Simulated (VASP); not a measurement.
Given:

```xyz
3
Lattice="1.7120 -2.9543 0.0000 1.7120 2.9543 0.0000 0.0000 0.0000 5.7370" Properties=species:S:1:pos:R:3 pbc="T T T"
Ti     0.0000     0.0000     0.0000
S      1.7120     0.9848     1.4343
S      1.7505    -0.9848     4.3028
```

All values below come from PBE GGA, VASP's PBE PAW potentials (set 64) (plane waves; VASP). Run with 400 eV cut-off, 9×9×5 Γ-centred mesh, first-order Methfessel-Paxton smearing of 0.10 eV, potentials Ti_sv S.

Problem. Give the stress tensor in GPa (positive for a compressed cell).

Solution. 
```
-1.18   0.23   0.88
 0.23  -0.79  -0.05
 0.88  -0.05  -0.29
```
The pressure is its mean diagonal, -0.75 GPa.

The compound is TiS2 in the 1T layered structure. The cell was not relaxed at this level, atoms are displaced from their ideal sites.
